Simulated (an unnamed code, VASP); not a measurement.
**Cd2SeS (CdS/CdSe (110)) in two plane-wave programs**

Aim: how closely do two programs agree when they are given the same cell, functional and k mesh?

Main program and level: unnamed code; plane waves, with VASP 6.6.1 beside it; single point at LDA.

**1. Set-up**

The cell holds 24 atoms: 12 Cd, 6 S and 6 Se. Cell: a = 4.075 Å, b = 5.762 Å, c = 25.518 Å, α = 90.0°, β = 90.0°, γ = 90.0°. It derives from CdS. As first built, before any earlier steps moved the atoms (in the runner's words): superlattice of 12 atoms of CdS and 12 of CdSe on the CdS lattice. The structure's axis is c.

**2. The unnamed code: single point, LDA**

The unnamed code runs on its default PAW (the set named soft_2) files.

A single point gives forces, pressure and levels at one fixed geometry, so differences don't come from the geometry; what else differs is listed under the comparison.

Contents of input.yaml:

```yaml
crystal:
  lattice:
    - [4.075108509, 0.0, 0.0]
    - [0.0, 5.762421915, 0.0]
    - [0.0, 0.0, 25.518101335]
  atoms:
    - { symbol: Cd, position: [0.0, 0.0048688781, 0.0012910768] }
    - { symbol: Cd, position: [0.5, 0.501759247, 0.0797979319] }
    - { symbol: Cd, position: [0.0, 0.0004226124, 0.1600220141] }
    - { symbol: Cd, position: [0.5, 0.5004226124, 0.2392150269] }
    - { symbol: Cd, position: [0.0, 0.001759247, 0.3194391091] }
    - { symbol: Cd, position: [0.5, 0.5048688781, 0.3979459642] }
    - { symbol: Cd, position: [0.0, 0.9849608468, 0.4810818727] }
    - { symbol: Cd, position: [0.5, 0.4882506548, 0.5694095783] }
    - { symbol: Cd, position: [0.0, 0.9878886551, 0.6558741218] }
    - { symbol: Cd, position: [0.5, 0.4878886551, 0.7433629192] }
    - { symbol: Cd, position: [0.0, 0.9882506548, 0.8298274627] }
    - { symbol: Cd, position: [0.5, 0.4849608468, 0.9181551693] }
    - { symbol: S, position: [0.5, 0.2523682364, 0.0001106088] }
    - { symbol: S, position: [0.0, 0.7507425046, 0.0801790161] }
    - { symbol: S, position: [0.5, 0.2504829209, 0.1594150182] }
    - { symbol: S, position: [0.0, 0.7504829209, 0.2398220228] }
    - { symbol: S, position: [0.5, 0.2507425046, 0.3190580249] }
    - { symbol: S, position: [0.0, 0.7523682364, 0.3991264322] }
    - { symbol: Se, position: [0.5, 0.2580021305, 0.4825769612] }
    - { symbol: Se, position: [0.0, 0.760665317, 0.5688330205] }
    - { symbol: Se, position: [0.5, 0.2595879964, 0.6563707637] }
    - { symbol: Se, position: [0.0, 0.7595879964, 0.7428662773] }
    - { symbol: Se, position: [0.5, 0.260665317, 0.8304040205] }
    - { symbol: Se, position: [0.0, 0.7580021305, 0.9166600808] }
hamiltonian:
  xc: lda
  pseudopotentials: { kind: paw }
kpoints:
  mp_grid: { grid: [6, 4, 1] }
scf:
  occupations: { method: gaussian, width: 0.05 }
  n_extra_bands: 10
output:
  forces: true
  eigenvalues: true
  write_density: true
  write_potential: true
  elf: true
  volumetric_format: npy
```

The run is started by

```
> dft run input.yaml --threads 8 --pin off --max-ram 18432MiB --backend cpu --events-out ev --progress --plain --runs-dir out
```

Numbers of over 12 decimals in the logs are rounded to 6 here.

The log of the run:

```text
scf.n_extra_bands = 10 over 186 filled bands (N_el = 372.0): the run solves 196 bands
Engine: dft, aarch64-unknown-linux-gnu
Pseudopotentials: kind: paw
Pseudopotential: Cd, paw, valence charge 20, recommended cutoff 420 eV (normal), Cd.paw
Pseudopotential: S, paw, valence charge 6, recommended cutoff 420 eV (normal), S.paw
Pseudopotential: Se, paw, valence charge 16, recommended cutoff 420 eV (normal), Se.paw
Functional definition: SPW92
  exchange = slater_x
  correlation = pw_c
Crystal: 24 atoms, lattice volume = 599.229 Å³
Basis set: ecut = 420 eV, 11723 PW (Γ)
Bands: 196, of which v1, the nominal top of the filled ones, is band 186 counted from 1 (185 counted from 0)
Symmetry: 4 space group operations
Space group: Pmn21 (ITA 31), of the structure as read, at distance tolerance 8.4e-5 Å
k-points: 12 of 24 (time reversal used)
Non-local potential: Cd, projectors of the file, l = 0: 3, l = 1: 2, l = 2: 2, l = 3: 1
Non-local potential: S, projectors of the file, l = 0: 2, l = 1: 2, l = 2: 2
Non-local potential: Se, projectors of the file, l = 0: 2, l = 1: 2, l = 2: 3, l = 3: 1
PAW form: soft (Blöchl's): semilocal exchange-correlation on the pseudo side does not see the compensation charge
PAW frozen core: Cd, regenerated for the run's functional, and the local potential with it (the file was generated under x = pbe(κ = 0.804, μ = 0.219515), c = pbe(β = 0.066725))
PAW frozen core: S, regenerated for the run's functional, and the local potential with it (the file was generated under x = pbe(κ = 0.804, μ = 0.219515), c = pbe(β = 0.066725))
PAW frozen core: Se, regenerated for the run's functional, and the local potential with it (the file was generated under x = pbe(κ = 0.804, μ = 0.219515), c = pbe(β = 0.066725))
PAW one-centre angular grid: Cd, 590 points (default); XC on 64 Gauss nodes
PAW one-centre angular grid: S, 110 points (default); XC on 64 Gauss nodes
PAW one-centre angular grid: Se, 590 points (default); XC on 64 Gauss nodes
Initial density: superposition of atomic densities (neutral atoms: chi_scale 0, normalization atom), corrected by the library's trained network
Initial wavefunctions: pseudopotential atomic-orbital guess
Functional: x = slater, c = lda
SCF iter   1: F=—  HF=-134945.122853 eV  |F-HF|=—  |Δ(HF+E_count)|=         —  Δρ=7.89e-3  dr2=3.43e-1  ethr=1.77e-3  ⟨swp⟩=5.8  Hψ=8483  notcnv=0  defer=3
preconditioner: auto → Resta (q_TF=auto, 2.520 Å⁻¹)  ε∞=6.2  [insulator: Δε(μ)=0.381 eV  Ē_g=9.766 eV  σ=0.050 eV  W_gap=1.00  n_scr=166 (ndim 8)  ℏωp=22.3 eV  f_vac=0.152  D(μ)=0.00/eV (n_scr^D=0)  ε∞_Penn≈6.2]
SCF iter   2: F=—  HF=-134945.035992 eV  |F-HF|=—  |Δ(HF+E_count)|=   8.69e-2  Δρ=3.28e-3  dr2=6.35e-2  ethr=9.22e-5  ⟨swp⟩=2.8  Hψ=4664  notcnv=0  defer=31
SCF iter   3: F=—  HF=-134945.019510 eV  |F-HF|=—  |Δ(HF+E_count)|=   1.65e-2  Δρ=9.99e-4  dr2=6.19e-3  ethr=1.71e-5  ⟨swp⟩=2.1  Hψ=3343  notcnv=0  defer=31
SCF iter   4: F=—  HF=-134945.018508 eV  |F-HF|=—  |Δ(HF+E_count)|=   1.00e-3  Δρ=2.22e-4  dr2=4.46e-4  ethr=1.66e-6  ⟨swp⟩=2.0  Hψ=2747  notcnv=0  defer=31
SCF iter   5: F=—  HF=-134945.018578 eV  |F-HF|=—  |Δ(HF+E_count)|=   6.95e-5  Δρ=9.44e-5  dr2=7.51e-5  ethr=1.20e-7  ⟨swp⟩=2.0  Hψ=3960  notcnv=0  defer=31
SCF iter   6: F=—  HF=-134945.018760 eV  |F-HF|=—  |Δ(HF+E_count)|=   1.83e-4  Δρ=3.96e-5  dr2=1.21e-5  ethr=2.02e-8  ⟨swp⟩=2.0  Hψ=3986  notcnv=0  defer=40
SCF iter   7: F=—  HF=-134945.018764 eV  |F-HF|=—  |Δ(HF+E_count)|=   3.43e-6  Δρ=1.07e-5  dr2=6.14e-7  ethr=3.25e-9  ⟨swp⟩=2.0  Hψ=3960  notcnv=0  defer=40
SCF iter   8: F=-134945.018764 eV  HF=-134945.018764 eV  |F-HF|=1.36e-8  |Δ(HF+E_count)|=   4.28e-7  Δρ=2.01e-6  dr2=2.90e-8  ethr=2.69e-11  ⟨swp⟩=11.2  Hψ=15649  notcnv=0
SCF 1 converged in 8 iterations: F = -134945.018764 eV  dr2 = 2.90e-8
  greatest PAW one-centre occupation: 1.000 electrons in one spin orbital (limit 2), on the Cd atom at site 9 (counted from 0), in its partial waves of l = 0
SCF converged after 8 iterations
Free energy (F): -134945.018764 eV
Harris-Foulkes:  -134945.018764 eV  (|F-HF|=1.36e-8)
Internal energy: -134945.018764 eV  (E = F + TS)
E sigma→0 (E₀):  -134945.018764 eV
Fermi energy:    8.268007 eV
--- Per-component energies (eV) ---
  E_band       = -8241.391876
  E_kinetic    = 7433.613438
  E_local      = -68957.890377  (includes V_loc(G=0)·N_el)
  E_nonlocal   = -2868.894227
  E_hartree    = 32588.852736
  E_xc         = -3310.926544
  E_vxc        = -3781.519668  (∫ρ·V_xc dr)
  E_paw        = -61742.007256  (= ΣΔE_a)
  E_vpaw       = -5244.402735  (= ΣTr[D̂ρ^β])
  E_aug_tail   = -0.003402  (compensation charges beyond the density's cutoff)
  E_ewald      = -38111.185317
  E_core_change = 23.422185  (= ΣΔE_core)
  E_smearing   = -0.000000  (= −TS)
  E_closure    = 0.000000  (closes the sum)
  Σ components = -134945.018764   (vs F -134945.018764, Δ=0.00e0)
--- Forces (eV/Å), atoms counted from 1 ---
  atom   1  Cd     0.00000000    -0.00694064    -0.00334588
  atom   2  Cd     0.00000000     0.01673404    -0.00647605
  atom   3  Cd    -0.00000000     0.00392303     0.00290562
  atom   4  Cd    -0.00000000     0.00392303    -0.00290562
  atom   5  Cd     0.00000000     0.01673404     0.00647605
  atom   6  Cd     0.00000000    -0.00694064     0.00334588
  atom   7  Cd     0.00000000     0.01417538    -0.00399581
  atom   8  Cd     0.00000000     0.00194929     0.01218633
  atom   9  Cd     0.00000000     0.02419243     0.00603178
  atom  10  Cd     0.00000000     0.02419243    -0.00603178
  atom  11  Cd     0.00000000     0.00194929    -0.01218633
  atom  12  Cd     0.00000000     0.01417538     0.00399581
  atom  13  S      0.00000000     0.00890710     0.01064711
  atom  14  S      0.00000000     0.01449334     0.01240294
  atom  15  S      0.00000000     0.00024927     0.01358556
  atom  16  S      0.00000000     0.00024927    -0.01358556
  atom  17  S      0.00000000     0.01449334    -0.01240294
  atom  18  S      0.00000000     0.00890710    -0.01064711
  atom  19  Se     0.00000000    -0.01934889    -0.00452719
  atom  20  Se    -0.00000000    -0.04726387    -0.01422504
  atom  21  Se     0.00000000    -0.01107330    -0.00608624
  atom  22  Se     0.00000000    -0.01107330     0.00608624
  atom  23  Se    -0.00000000    -0.04726387     0.01422504
  atom  24  Se     0.00000000    -0.01934889     0.00452719
  max |Σ_I F_I| component: 5.62e-6 eV/Å
--- Band table (eV; the first three rows and the last of 12) ---
  k-point 0: bands = [... 182 lower, 7.6635, 7.8595, 7.9151, 8.0862, 8.4498, 9.6096, 9.6206, 10.4969, ... 6 higher]
  k-point 1: bands = [... 182 lower, 7.4971, 7.5129, 7.6744, 7.7677, 9.7900, 10.0313, 10.0563, 10.4767, ... 6 higher]
  k-point 2: bands = [... 182 lower, 7.1885, 7.1885, 7.2897, 7.2897, 10.4238, 10.4238, 10.7372, 10.7372, ... 6 higher]
  k-point 11: bands = [... 182 lower, 6.8041, 6.8041, 7.1101, 7.1101, 10.1025, 10.1025, 11.0258, 11.0258, ... 6 higher]
```

It took 53 s on 8 threads of Arm Neoverse N1, shared host; peak memory 4.7 GiB; 6.9 min of CPU time.

(Continued in part 2 of 2.)

[Lines on the potential files, build, host, timing and source positions are cut from VASP's logs without a mark.]

[Logs are printed without paths, hosts, clocks, repeated set-up lines and the standing remarks that a program may print on its own settings, such as how far it seeks lower states.]

[Hosts, paths, dates, database ids (printed as entryN), source tags and the programs' standing remarks are cut or masked in the printed files.]
